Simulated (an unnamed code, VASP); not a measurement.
# HfS2 (2H HfS2 monolayer) in two plane-wave programs, part 2 of 2

Wanted: the spread between two codes on one cell, functional and k mesh. Of the first pair: The structure shown is the start of the unnamed-code relaxation below; VASP solves that cell, so the two are compared at the walk's first step.

VASP 6.6.1 and the unnamed code.

So far: Starting point; the unnamed code: relaxation, PBE; VASP: single point, PBE, start cell, pair 1.

## 3. VASP: single point, PBE, start cell, pair 1 (continued)

Level of this step: PBE; plane waves and PAW (Hf_pv, S) (VASP).

Numbers of over 12 decimals in the logs are rounded to 6 here.

Parts of OUTCAR (step 3):

```text
ion  position               nearest neighbor table
   1  0.000  0.000  0.500-   2 2.74   3 2.74   2 2.74   3 2.74   2 2.74   3 2.74
   2  0.333  0.667  0.609-   1 2.74   1 2.74   1 2.74
   3  0.333  0.667  0.391-   1 2.74   1 2.74   1 2.74

  LATTYP: Found a hexagonal cell.
 ALAT       =     3.5672000000
 C/A-ratio  =     4.6619197129

 Subroutine GETGRP returns: Found 12 space group operations
 (whereof 12 operations were pure point group operations)

The static configuration has the point symmetry D_3h.

 Found      7 irreducible k-points:

   k-points           NKPTS =      7   k-points in BZ     NKDIM =      7   number of bands    NBANDS=     17

   dimension x,y,z NGX =    24 NGY =   24 NGZ =  108
   dimension x,y,z NGXF=    48 NGYF=   48 NGZF=  216

   ENCUT  =  400.0 eV  29.40 Ry    5.42 a.u.   5.82  5.82 27.12*2*pi/ulx,y,z

   NELECT =      22.0000    total number of electrons

 k-points in reciprocal lattice and weights: Automatic mesh
   0.00000000  0.00000000  0.00000000       0.028
   0.16666667 -0.00000000  0.00000000       0.167
   0.33333333 -0.00000000  0.00000000       0.167
   0.50000000  0.00000000  0.00000000       0.083
   0.16666667  0.16666667  0.00000000       0.167
   0.33333333  0.16666667  0.00000000       0.333
   0.33333333  0.33333333  0.00000000       0.056

 average (electrostatic) potential at core
       1 -45.9245       2 -93.2685       3 -93.2685

 E-fermi :  -2.7077

 k-point     1 :       0.0000    0.0000    0.0000
  band No.  band energies     occupation
    ...
      7      -3.9979      2.00000
      8      -3.7328      2.00000
      9      -3.7328      2.00000
     10      -3.0355      1.99716
     11      -3.0355      1.99716
     12      -1.3307      0.00000
     13       0.2460      0.00000
     14       0.2460      0.00000
     15       0.8372      0.00000
     16       0.8372      0.00000
    ...

 k-point     2 :       0.1667   -0.0000    0.0000
  band No.  band energies     occupation
    ...
      7      -4.7162      2.00000
      8      -4.3102      2.00000
      9      -3.5789      2.00000
     10      -3.5353      2.00000
     11      -3.4271      2.00000
     12      -1.6265      0.00000
     13       0.1299      0.00000
     14       0.3039      0.00000
     15       0.8380      0.00000
     16       1.2666      0.00000
    ...

 k-point     3 :       0.3333   -0.0000    0.0000
  band No.  band energies     occupation
    ...
      7      -5.6534      2.00000
      8      -5.3292      2.00000
      9      -4.0205      2.00000
     10      -3.9240      2.00000
     11      -3.3713      2.00000
     12      -2.2790      0.00038
     13       0.7399      0.00000
     14       0.8254      0.00000
     15       1.2900      0.00000
     16       1.8337      0.00000
    ...

  Total       -2.6495831     -2.6495834    -11.1095554      0.0000000      0.0000000      0.0000000
  in kB      -23.1638262    -23.1638289    -97.1246431      0.0000000      0.0000000      0.0000000
  external PRESSURE =     -47.8174327 kB  Pullay stress =       0.0000000 kB

  energy-cutoff  :      400.00
  volume of cell :      183.26
      direct lattice vectors                 reciprocal lattice vectors
     3.567200000  0.000000000  0.000000000     0.280331913  0.161849696  0.000000000
    -1.783600000  3.089286000  0.000000000     0.000000000  0.323699392  0.000000000
     0.000000000  0.000000000 16.630000000     0.000000000  0.000000000  0.060132291

 POSITION                                       TOTAL-FORCE (eV/Angst)
 -----------------------------------------------------------------------------------
      0.00000      0.00000      8.31500        -0.000000     -0.000000      0.000000
     -0.00000      2.05952     10.12826         0.000000     -0.000000     -3.058012
     -0.00000      2.05952      6.50174         0.000000      0.000000      3.058012
 -----------------------------------------------------------------------------------
    total drift:                                0.000000     -0.000001     -0.000000

  FREE ENERGIE OF THE ION-ELECTRON SYSTEM (eV)
  ---------------------------------------------------
  free  energy   TOTEN  =       -21.4058702470 eV

  energy  without entropy=      -21.4057384914  energy(sigma->0) =      -21.40580437

 total charge
# of ion       s       p       d       tot
------------------------------------------
    1        0.285   6.353   1.307   7.944
    2        1.357   2.292   0.000   3.649
    3        1.357   2.292   0.000   3.649
--------------------------------------------------
tot          2.999  10.937   1.307  15.243

[... 3 further parts left out ...]
```

## 4. Differences

Known differences besides the potentials themselves: the data sets hold 38 valence electrons in the unnamed code (on its default PAW (the set named soft_2) files) and 22 in VASP; the cutoff is 420 eV in the unnamed code and 400 eV in VASP. Total energies have different zeros and are not compared.

Forces (eV/Å; atoms numbered as in POSCAR):

```csv
atom,"unnamed code x, y, z","VASP x, y, z"
Hf1,"0.000, 0.000, 0.000","0.000, 0.000, 0.000"
S2,"0.000, 0.000, -3.000","0.000, 0.000, -3.058"
S3,"0.000, 0.000, 3.000","0.000, 0.000, 3.058"
```

The forces differ by 27 meV/Å r.m.s., which is 1.9 % of the r.m.s. force of 1.442 eV/Å (both taken over all components). Where the cell holds vacuum, a pressure given here is an average over it and none of the material.

## 5. The unnamed code: relaxation, PBE

This run makes the geometry at which the two programs are then compared.

The structure compared here is the end of the unnamed-code relaxation.

This is the run of step 2 again, met here at its other cell.

## 6. VASP: single point, PBE, cell relaxed in part, pair 2

The same cell, functional, mesh and smearing now go to VASP, with its own data sets.

INCAR reads:

```
SYSTEM = HfS2
PREC = Accurate
ENCUT = 500
EDIFF = 1E-06
NELM = 120
ISMEAR = -1
SIGMA = 0.05
LREAL = .FALSE.
ALGO = Normal
GGA = PE
NBANDS = 17
LASPH = .TRUE.
LORBIT = 11
LWAVE = .FALSE.
LCHARG = .FALSE.
ISIF = 2
GGA_COMPAT = .FALSE.
EFERMI = MIDGAP
```

POSCAR reads:

```
HfS2
1.0
    3.5442877582      0.0000000000      0.0000000000
   -1.7721438791      3.0694432369      0.0000000000
    0.0000000000      0.0000000000     16.6300000000
Hf S
1 2
Direct
    0.0000000000      0.0000000000      0.5000000000
    0.3333333333      0.6666666667      0.5942759793
    0.3333333333      0.6666666667      0.4057240207
```

KPOINTS reads:

```
Automatic mesh
0
Gamma
6 6 1
0 0 0
```

Potentials, in the order of the species: Hf_pv and S (PBE family, release 64).

The run is started by

```
> mpirun -np 1 vasp_std
```

What it wrote:

```text
[... set-up lines as in an earlier step ...]
 entering main loop
       N       E                     dE             d eps       ncg     rms          rms(c)
DAV:   1     0.971987085338E+02    0.97199E+02   -0.99810E+03   294   0.978E+02
DAV:   2    -0.137933856184E+02   -0.11099E+03   -0.10895E+03   304   0.187E+02
DAV:   3    -0.240335785419E+02   -0.10240E+02   -0.10206E+02   331   0.541E+01
DAV:   4    -0.241917179263E+02   -0.15814E+00   -0.15771E+00   347   0.799E+00
[...]
DAV:  18    -0.222712828871E+02   -0.12826E-04   -0.43057E-07   263   0.260E-03    0.500E-03
DAV:  19    -0.222712932447E+02   -0.10358E-04   -0.64795E-07   236   0.234E-03    0.993E-04
DAV:  20    -0.222712940253E+02   -0.78057E-06   -0.40116E-08   198   0.712E-04
   1 F= -.22271294E+02 E0= -.22271292E+02  d E =-.442540E-05
```

Hardware: 1 MPI rank of Intel Xeon Platinum 8488C (Sapphire Rapids), shared host.

Parts of OUTCAR (step 6):

```text
  Total       -0.2672869     -0.2672869     -0.2885862     -0.0000000      0.0000000      0.0000000
  in kB       -2.3670497     -2.3670497     -2.5556730     -0.0000000      0.0000000      0.0000000
  external PRESSURE =      -2.4299241 kB  Pullay stress =       0.0000000 kB

 POSITION                                       TOTAL-FORCE (eV/Angst)
 -----------------------------------------------------------------------------------
      0.00000      0.00000      8.31500         0.000000     -0.000000      0.000000
     -0.00000      2.04630      9.88281        -0.000000      0.000000     -0.084687
     -0.00000      2.04630      6.74719         0.000000     -0.000000      0.084687
 -----------------------------------------------------------------------------------
    total drift:                                0.000000     -0.000000     -0.000000

  FREE ENERGIE OF THE ION-ELECTRON SYSTEM (eV)
  ---------------------------------------------------
  free  energy   TOTEN  =       -22.2712940253 eV

  energy  without entropy=      -22.2712895999  energy(sigma->0) =      -22.27129181

[... 1 part as in an earlier step ...]

[... 2 further parts left out ...]
[key lines of the parts left out:]
E-fermi :  -2.7158
```

## 7. Comparison

What differs besides the data sets and the points named for the pairs above, as far as they apply: the data sets hold 38 valence electrons in the unnamed code (on its default PAW (the set named soft_2) files) and 22 in VASP; the cutoff is 420 eV in the unnamed code and 500 eV in VASP; the unnamed code's pressure holds a Pulay correction, VASP's none. Total energies have different zeros and are not compared.

Compared:

```csv
quantity,unnamed code,VASP,difference
pressure (GPa),-0.04,-0.24,+0.20
gap on the k mesh (eV),1.153,1.163,-0.010
```

Forces (eV/Å; atoms numbered as in POSCAR):

```csv
atom,"unnamed code x, y, z","VASP x, y, z"
Hf1,"0.000, 0.000, 0.000","0.000, 0.000, 0.000"
S2,"0.000, 0.000, -0.020","0.000, 0.000, -0.085"
S3,"0.000, 0.000, 0.020","0.000, 0.000, 0.085"
```

The forces differ by 31 meV/Å r.m.s., where the r.m.s. force is 0.009 eV/Å in the unnamed code and 0.040 eV/Å in VASP: the atoms lie near their places of rest in the unnamed code, so a percentage would say little (all taken over all components). A gap on the mesh is an upper bound, since the band edges may lie between its points; neither run holds spin-orbit coupling, which can move the band edges of a compound of Hf. Where the cell holds vacuum, a pressure given here is an average over it and none of the material.

## 8. Outcome

| Property | Result |
| --- | --- |
| r.m.s. force difference (single point, PBE, start cell, pair 1) | 1.9 % of the r.m.s. force |
| r.m.s. force difference (single point, PBE, cell relaxed in part, pair 2) | 31 meV/Å |

The r.m.s. force difference is 31 meV/Å (single point, PBE, cell relaxed in part, pair 2), beyond the 12 meV/Å picked in this series as the mark of a large difference. The data sets hold unlike numbers of valence electrons (38 in the unnamed code and 22 in VASP), so part of the differences may come from the potentials. What causes the difference of the single point, PBE, cell relaxed in part, pair 2 pair stays open here. How closely two codes agree says nothing of how well the functional describes the real material.

[Lines on the potential files, build, host, timing and source positions are cut from VASP's logs without a mark.]

[Logs are printed without paths, hosts, clocks, repeated set-up lines and the standing remarks that a program may print on its own settings, such as how far it seeks lower states.]

[Hosts, paths, dates, database ids (printed as entryN), source tags and the programs' standing remarks are cut or masked in the printed files.]

[VASP runs that did not converge can be left out without a line of their own.]
